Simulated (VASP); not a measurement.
A 63-atom supercell of PbTe (rock salt) holds Te vacancy in charge state -1. It is relaxed twice, with the total moment held at 1 and at 3 μB. Method: PBE GGA, VASP's PBE PAW potentials (set 64) (plane waves; VASP 6.6.1). Settings: PREC = Normal, LREAL = Auto, ISYM = 0, NELECT = 315.0, EDIFF = 1E-5, 400 eV cut-off, 1×1×1 Γ-centred mesh, Gaussian smearing of 0.050 eV, potentials Te Pb.

The cell is charged, with a uniform compensating background. Spin–orbit coupling, which is strong in Pb and Te, is left out, and it can change the splitting between spin states. Both relaxations start from the undistorted lattice sites, so a lower structure of less symmetry may be missed. The supercell is sampled at Γ alone, which is coarse: total energies, pressure and levels can be off, energies of defects by several tenths of an eV.

Problem. Which spin state lies lower, and by how much?

Solution. The state with 1 μB lies lower, by 0.29 eV in this cell. With 3 μB the spin is spread thinly over all the Pb atoms, not held at the vacancy, so the splitting depends on the supercell's size and k-mesh and isn't that of a localised defect spin.

The cell is a supercell with a defect, built from PbTe (rock salt).
